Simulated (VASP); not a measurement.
These are HSE06 screened hybrid, VASP's PBE PAW potentials (set 64) (plane waves; VASP) values and carry that method's errors.

A VASP calculation is set up with these files.

**KPOINTS**
```
K-points
0
gamma
 1 1 1
0 0 0
```

File POSCAR:
```
AlC36Si35
1
    4.6409808259    -8.0384148410     0.0000000000
    4.6409808259     8.0384148410     0.0000000000
    0.0000000000     0.0000000000    10.1276834097
Si C Al
35 36 1
Direct
  0.9993542416   0.9994660832   0.0004420636
  0.9994127790   0.9998499984   0.4993692774
  0.2203184299   0.1082153231   0.7507305015
  0.1117870512   0.2225460647   0.2490002772
  0.9994641572   0.3331120822   0.0004029737
  0.9997151792   0.3330864225   0.4993110679
  0.2206423938   0.4455931807   0.7506328041
  0.1109615720   0.5555144542   0.2502673624
  0.9999534356   0.6666342444   0.0002078103
  0.9998564075   0.6666969743   0.4991946114
  0.2217631569   0.7776290306   0.7504812059
  0.1109876864   0.8888892550   0.2503297680
  0.3333766696   0.9998095851   0.0003291503
  0.3334207030   0.0003165041   0.4992985684
  0.5552875180   0.1110567429   0.7508749623
  0.4438914015   0.2229673052   0.2489143414
  0.3330106190   0.3331513005   0.0000186787
  0.5575996564   0.4454330356   0.7507090536
  0.4436333797   0.5546040985   0.2489669345
  0.3332819832   0.6669967683   0.0003050671
  0.3334696237   0.6669769491   0.4992616612
  0.5552102235   0.7777591570   0.7508063802
  0.4446324342   0.8892256589   0.2501931032
  0.6665617607   0.0000497285   0.0001002667
  0.6664502998   0.0001064202   0.4997393262
  0.8884148514   0.1107555722   0.7508839883
  0.7775419977   0.2220994461   0.2502720153
  0.6668475468   0.3333567286   0.0004034317
  0.6664308345   0.3332443601   0.4993047428
  0.8887244914   0.4444608793   0.7505603652
  0.7776824329   0.5557227082   0.2502562783
  0.6666353637   0.6668428234   0.0003737616
  0.6661417561   0.6666737163   0.4993522017
  0.8883854734   0.7772437049   0.7505720315
  0.7772822564   0.8890159626   0.2503438834
  0.9984011637   0.9990384749   0.8140014606
  0.9997181038   0.9998962686   0.3127202969
  0.2156676313   0.0987301415   0.5662268743
  0.1096724958   0.2213862222   0.0608051256
  0.9986788569   0.3325763921   0.8139025732
  0.9999078242   0.3331928894   0.3126200741
  0.2159359811   0.4506058603   0.5661290813
  0.1110182891   0.5554628460   0.0617889415
  0.9997423119   0.6664837344   0.8127854981
  0.9998924194   0.6666767110   0.3125977909
  0.2221092756   0.7779599514   0.5620200617
  0.1111174166   0.8888777356   0.0618591608
  0.3335262934   0.9994334098   0.8138721817
  0.3333496806   0.0003559803   0.3126021469
  0.5553704118   0.1113323642   0.5621931661
  0.4448711426   0.2217113525   0.0607113017
  0.3327792287   0.3330022434   0.8123285033
  0.3330646302   0.3333128871   0.3047516698
  0.5673042076   0.4504123777   0.5662485939
  0.4446644282   0.5564985629   0.0607474193
  0.3334459126   0.6675521114   0.8138791640
  0.3332843474   0.6668129947   0.3125350051
  0.5552815288   0.7778992236   0.5621611131
  0.4447121221   0.8891077286   0.0621899524
  0.6663030816   0.9999554056   0.8131730279
  0.6664513700   0.0001478202   0.3131251400
  0.8886207455   0.1109836515   0.5622429591
  0.7774142403   0.2218639966   0.0622544631
  0.6669242392   0.3327956138   0.8139521728
  0.6664710899   0.3334607294   0.3126463477
  0.8886735941   0.4443688794   0.5621001723
  0.7777407715   0.5556937473   0.0618142487
  0.6666012120   0.6673843009   0.8139328486
  0.6661663300   0.6665405964   0.3126680652
  0.8883899655   0.7774386869   0.5621119444
  0.7772327948   0.8888888990   0.0623315488
  0.3329510953   0.3331759403   0.4996239882
```

**INCAR**
```
SYSTEM = AlC36Si35
ISPIN = 2
HFSCREEN = 0.2
PREC = Normal
PRECFOCK = Fast
ALGO = Normal   ! blocked Davidson
GGA = PE
EDIFF = 1E-5   ! SCF stop (eV)
NUPDOWN = 1
AEXX = 0.25
SIGMA = 0.05
ISYM = 0
LREAL = Auto
MAGMOM = 72*0.0139
LASPH = .TRUE.
ISIF = 0
ISMEAR = 0   ! Gaussian
ENCUT = 400
LORBIT = 10
NELMIN = 4
LWAVE = .FALSE.
LHFCALC = .TRUE.
LCHARG = .FALSE.
NELM = 50
NELECT = 285.0
```

POTCAR, in this order: Si C Al (PBE.64 set). Program: vasp_gam. Read from the step before: WAVECAR.

The run wrote:

File OSZICAR:
```
       N       E                     dE             d eps       ncg     rms          rms(c)
DAV:   1    -0.632037617553E+03   -0.63204E+03   -0.11274E+01   720   0.783E+00    0.169E+01
DAV:   2    -0.632124527940E+03   -0.86910E-01   -0.37943E-01   828   0.135E+00    0.129E+01
DAV:   3    -0.632161072285E+03   -0.36544E-01   -0.13845E-01   828   0.708E-01    0.803E+00
DAV:   4    -0.632184121025E+03   -0.23049E-01   -0.53326E-02   801   0.369E-01    0.473E+00
DAV:   5    -0.632185331105E+03   -0.12101E-02   -0.28319E-02   810   0.222E-01    0.274E+00
DAV:   6    -0.632187653347E+03   -0.23222E-02   -0.19693E-02   783   0.195E-01    0.158E+00
DAV:   7    -0.632189279018E+03   -0.16257E-02   -0.13450E-02   837   0.176E-01    0.899E-01
DAV:   8    -0.632190763420E+03   -0.14844E-02   -0.91240E-03   837   0.129E-01    0.528E-01
DAV:   9    -0.632191763683E+03   -0.10003E-02   -0.52684E-03   819   0.771E-02    0.321E-01
DAV:  10    -0.632192548044E+03   -0.78436E-03   -0.43514E-03   819   0.634E-02    0.197E-01
DAV:  11    -0.632193330638E+03   -0.78259E-03   -0.44227E-03   837   0.561E-02    0.131E-01
DAV:  12    -0.632194252729E+03   -0.92209E-03   -0.53274E-03   828   0.524E-02    0.105E-01
DAV:  13    -0.632195458671E+03   -0.12059E-02   -0.69323E-03   855   0.503E-02    0.101E-01
DAV:  14    -0.632197068039E+03   -0.16094E-02   -0.92470E-03   810   0.536E-02    0.110E-01
DAV:  15    -0.632199210399E+03   -0.21424E-02   -0.12300E-02   819   0.628E-02    0.125E-01
DAV:  16    -0.632201997110E+03   -0.27867E-02   -0.15947E-02   828   0.731E-02    0.144E-01
DAV:  17    -0.632205490849E+03   -0.34937E-02   -0.19907E-02   837   0.837E-02    0.163E-01
DAV:  18    -0.632209666366E+03   -0.41755E-02   -0.23662E-02   846   0.934E-02    0.182E-01
DAV:  19    -0.632214375531E+03   -0.47092E-02   -0.26539E-02   828   0.101E-01    0.198E-01
DAV:  20    -0.632219349476E+03   -0.49739E-02   -0.27893E-02   828   0.106E-01    0.209E-01
DAV:  21    -0.632224250760E+03   -0.49013E-02   -0.27393E-02   828   0.107E-01    0.215E-01
DAV:  22    -0.632228764815E+03   -0.45141E-02   -0.25215E-02   837   0.105E-01    0.213E-01
DAV:  23    -0.632232678877E+03   -0.39141E-02   -0.21901E-02   828   0.988E-02    0.204E-01
DAV:  24    -0.632235913692E+03   -0.32348E-02   -0.18164E-02   828   0.908E-02    0.190E-01
DAV:  25    -0.632238508059E+03   -0.25944E-02   -0.14637E-02   819   0.821E-02    0.172E-01
DAV:  26    -0.632240564916E+03   -0.20569E-02   -0.11628E-02   819   0.734E-02    0.153E-01
DAV:  27    -0.632242201611E+03   -0.16367E-02   -0.92296E-03   810   0.654E-02    0.133E-01
DAV:  28    -0.632243522126E+03   -0.13205E-02   -0.73958E-03   801   0.588E-02    0.115E-01
DAV:  29    -0.632244606244E+03   -0.10841E-02   -0.60127E-03   819   0.537E-02    0.990E-02
DAV:  30    -0.632245508641E+03   -0.90240E-03   -0.49402E-03   810   0.494E-02    0.854E-02
DAV:  31    -0.632246266671E+03   -0.75803E-03   -0.41013E-03   837   0.457E-02    0.741E-02
DAV:  32    -0.632246906759E+03   -0.64009E-03   -0.34265E-03   810   0.424E-02    0.648E-02
DAV:  33    -0.632247448525E+03   -0.54177E-03   -0.28769E-03   819   0.392E-02    0.572E-02
DAV:  34    -0.632247906820E+03   -0.45830E-03   -0.24153E-03   810   0.362E-02    0.509E-02
DAV:  35    -0.632248294146E+03   -0.38733E-03   -0.20320E-03   819   0.334E-02    0.457E-02
DAV:  36    -0.632248621008E+03   -0.32686E-03   -0.17075E-03   819   0.308E-02    0.411E-02
DAV:  37    -0.632248896487E+03   -0.27548E-03   -0.14353E-03   801   0.282E-02    0.373E-02
DAV:  38    -0.632249128403E+03   -0.23192E-03   -0.12057E-03   801   0.258E-02    0.338E-02
DAV:  39    -0.632249323468E+03   -0.19507E-03   -0.10127E-03   792   0.237E-02    0.308E-02
DAV:  40    -0.632249487335E+03   -0.16387E-03   -0.84956E-04   774   0.216E-02    0.281E-02
DAV:  41    -0.632249624895E+03   -0.13756E-03   -0.71271E-04   756   0.198E-02    0.257E-02
DAV:  42    -0.632249740278E+03   -0.11538E-03   -0.59756E-04   684   0.183E-02    0.234E-02
DAV:  43    -0.632249836945E+03   -0.96667E-04   -0.50053E-04   711   0.169E-02    0.215E-02
DAV:  44    -0.632249917848E+03   -0.80902E-04   -0.41904E-04   594   0.156E-02    0.196E-02
DAV:  45    -0.632249985604E+03   -0.67757E-04   -0.35249E-04   594   0.147E-02    0.181E-02
DAV:  46    -0.632250042258E+03   -0.56654E-04   -0.29315E-04   495   0.135E-02    0.164E-02
DAV:  47    -0.632250089709E+03   -0.47451E-04   -0.24744E-04   549   0.127E-02    0.150E-02
DAV:  48    -0.632250129487E+03   -0.39778E-04   -0.20649E-04   468   0.116E-02    0.137E-02
DAV:  49    -0.632250162714E+03   -0.33227E-04   -0.17284E-04   477   0.106E-02    0.126E-02
DAV:  50    -0.632250190550E+03   -0.27836E-04   -0.14490E-04   441   0.997E-03
   1 F= -.63225019E+03 E0= -.63225019E+03  d E =-.122188E-09  mag=     1.0000
```

File OUTCAR:
```
------------------------ aborting loop EDIFF was not reached (unconverged)  ----------------------------
  volume of cell :      755.65
      direct lattice vectors                 reciprocal lattice vectors
     4.640980826 -8.038414841  0.000000000     0.107735847 -0.062201318  0.000000000
     4.640980826  8.038414841  0.000000000     0.107735847  0.062201318  0.000000000
     0.000000000  0.000000000 10.127683410     0.000000000  0.000000000  0.098739263
  FREE ENERGIE OF THE ION-ELECTRON SYSTEM (eV)
  ---------------------------------------------------
  free  energy   TOTEN  =      -632.2501905497 eV

  energy  without entropy=     -632.2501905496  energy(sigma->0) =     -632.25019055

  exchange ACFDT corr.  =         0.00000000  see jH, gK, PRB 81, 115126

 total charge

# of ion       s       p       d       tot
------------------------------------------
    1        0.703   0.978   0.000   1.682
    2        0.707   0.979   0.000   1.685
    3        0.707   0.978   0.000   1.685
    4        0.705   0.973   0.000   1.678
    5        0.703   0.978   0.000   1.681
    6        0.707   0.978   0.000   1.685
    7        0.707   0.978   0.000   1.685
    8        0.705   0.971   0.000   1.676
    9        0.702   0.974   0.000   1.675
   10        0.704   0.975   0.000   1.679
   11        0.706   0.973   0.000   1.680
   12        0.705   0.971   0.000   1.677
   13        0.703   0.979   0.000   1.682
   14        0.707   0.978   0.000   1.685
   15        0.705   0.973   0.000   1.678
   16        0.705   0.973   0.000   1.678
   17        0.702   0.968   0.000   1.670
   18        0.707   0.978   0.000   1.685
   19        0.705   0.974   0.000   1.679
   20        0.703   0.978   0.000   1.682
   21        0.707   0.978   0.000   1.685
   22        0.705   0.973   0.000   1.678
   23        0.706   0.971   0.000   1.677
   24        0.703   0.976   0.000   1.679
   25        0.703   0.973   0.000   1.676
   26        0.705   0.973   0.000   1.678
   27        0.706   0.971   0.000   1.677
   28        0.703   0.978   0.000   1.682
   29        0.707   0.979   0.000   1.685
   30        0.706   0.973   0.000   1.680
   31        0.705   0.971   0.000   1.677
   32        0.703   0.978   0.000   1.682
   33        0.707   0.978   0.000   1.685
   34        0.706   0.973   0.000   1.680
   35        0.706   0.971   0.000   1.677
   36        0.830   1.709   0.000   2.540
   37        0.828   1.709   0.000   2.537
   38        0.847   1.688   0.000   2.535
   39        0.831   1.710   0.000   2.541
   40        0.830   1.709   0.000   2.539
   41        0.828   1.710   0.000   2.538
   42        0.847   1.687   0.000   2.534
   43        0.829   1.710   0.000   2.539
   44        0.828   1.712   0.000   2.540
   45        0.828   1.714   0.000   2.542
   46        0.838   1.686   0.000   2.524
   47        0.829   1.710   0.000   2.538
   48        0.830   1.709   0.000   2.540
   49        0.828   1.709   0.000   2.537
   50        0.831   1.701   0.000   2.532
   51        0.831   1.710   0.000   2.542
   52        0.831   1.682   0.000   2.512
   53        0.835   1.720   0.000   2.555
   54        0.847   1.688   0.000   2.535
   55        0.831   1.710   0.000   2.541
   56        0.830   1.709   0.000   2.540
   57        0.828   1.710   0.000   2.537
   58        0.831   1.701   0.000   2.532
   59        0.830   1.711   0.000   2.540
   60        0.828   1.712   0.000   2.540
   61        0.828   1.715   0.000   2.543
   62        0.831   1.701   0.000   2.532
   63        0.830   1.711   0.000   2.541
   64        0.830   1.709   0.000   2.540
   65        0.828   1.710   0.000   2.537
   66        0.838   1.686   0.000   2.524
   67        0.829   1.710   0.000   2.539
   68        0.830   1.709   0.000   2.540
   69        0.828   1.709   0.000   2.537
   70        0.838   1.686   0.000   2.524
   71        0.830   1.710   0.000   2.540
   72        0.449   0.460   0.000   0.909
--------------------------------------------------
tot         55.071  95.970   0.000 151.041

 magnetization (x)

# of ion       s       p       d       tot
------------------------------------------
    1        0.000  -0.001   0.000  -0.001
    2       -0.002   0.002   0.000  -0.000
    3       -0.002  -0.005   0.000  -0.007
    4        0.000   0.003   0.000   0.003
    5        0.000  -0.001   0.000  -0.001
    6       -0.002   0.001   0.000  -0.001
    7       -0.002  -0.005   0.000  -0.007
    8        0.000  -0.000   0.000   0.000
    9        0.000  -0.001   0.000  -0.000
   10       -0.002  -0.006   0.000  -0.007
   11       -0.000  -0.002   0.000  -0.002
   12        0.000  -0.000   0.000   0.000
   13        0.000  -0.001   0.000  -0.001
...
```
(Selected blocks of OUTCAR.)

### stdout
```
...
DAV:  31    -0.632246266671E+03   -0.75803E-03   -0.41013E-03   837   0.457E-02    0.741E-02
DAV:  32    -0.632246906759E+03   -0.64009E-03   -0.34265E-03   810   0.424E-02    0.648E-02
DAV:  33    -0.632247448525E+03   -0.54177E-03   -0.28769E-03   819   0.392E-02    0.572E-02
DAV:  34    -0.632247906820E+03   -0.45830E-03   -0.24153E-03   810   0.362E-02    0.509E-02
DAV:  35    -0.632248294146E+03   -0.38733E-03   -0.20320E-03   819   0.334E-02    0.457E-02
DAV:  36    -0.632248621008E+03   -0.32686E-03   -0.17075E-03   819   0.308E-02    0.411E-02
DAV:  37    -0.632248896487E+03   -0.27548E-03   -0.14353E-03   801   0.282E-02    0.373E-02
DAV:  38    -0.632249128403E+03   -0.23192E-03   -0.12057E-03   801   0.258E-02    0.338E-02
DAV:  39    -0.632249323468E+03   -0.19507E-03   -0.10127E-03   792   0.237E-02    0.308E-02
DAV:  40    -0.632249487335E+03   -0.16387E-03   -0.84956E-04   774   0.216E-02    0.281E-02
DAV:  41    -0.632249624895E+03   -0.13756E-03   -0.71271E-04   756   0.198E-02    0.257E-02
DAV:  42    -0.632249740278E+03   -0.11538E-03   -0.59756E-04   684   0.183E-02    0.234E-02
DAV:  43    -0.632249836945E+03   -0.96667E-04   -0.50053E-04   711   0.169E-02    0.215E-02
DAV:  44    -0.632249917848E+03   -0.80902E-04   -0.41904E-04   594   0.156E-02    0.196E-02
DAV:  45    -0.632249985604E+03   -0.67757E-04   -0.35249E-04   594   0.147E-02    0.181E-02
DAV:  46    -0.632250042258E+03   -0.56654E-04   -0.29315E-04   495   0.135E-02    0.164E-02
DAV:  47    -0.632250089709E+03   -0.47451E-04   -0.24744E-04   549   0.127E-02    0.150E-02
DAV:  48    -0.632250129487E+03   -0.39778E-04   -0.20649E-04   468   0.116E-02    0.137E-02
DAV:  49    -0.632250162714E+03   -0.33227E-04   -0.17284E-04   477   0.106E-02    0.126E-02
DAV:  50    -0.632250190550E+03   -0.27836E-04   -0.14490E-04   441   0.997E-03

 -----------------------------------------------------------------------------
|                                                                             |
|           W    W    AA    RRRRR   N    N  II  N    N   GGGG   !!!           |
|           W    W   A  A   R    R  NN   N  II  NN   N  G    G  !!!           |
|           W    W  A    A  R    R  N N  N  II  N N  N  G       !!!           |
|           W WW W  AAAAAA  RRRRR   N  N N  II  N  N N  G  GGG   !            |
|           WW  WW  A    A  R   R   N   NN  II  N   NN  G    G                |
|           W    W  A    A  R    R  N    N  II  N    N   GGGG   !!!           |
|                                                                             |
|     The electronic self-consistency was not achieved in the given           |
|     number of steps (NELM). The forces and other quantities evaluated       |
|     might not be reliable so examine the results carefully. If you find     |
|     spurious results, we suggest increasing NELM, if you were close to      |
|     convergence or switching to a different ALGO or adjusting the           |
|     density mixing parameters otherwise.                                    |
|                                                                             |
 -----------------------------------------------------------------------------

   1 F= -.63225019E+03 E0= -.63225019E+03  d E =-.122188E-09  mag=     1.0000
```

The run did not converge; its last values are not results.

The cell is charged, with a uniform compensating background. The supercell is sampled at Γ alone, which is coarse: total energies, pressure and levels can be off, energies of defects by several tenths of an eV.

The cell is a supercell with a defect, built from SiC (4h): Al_Si, charge +2. The cell's shape comes from a PBE relaxation.
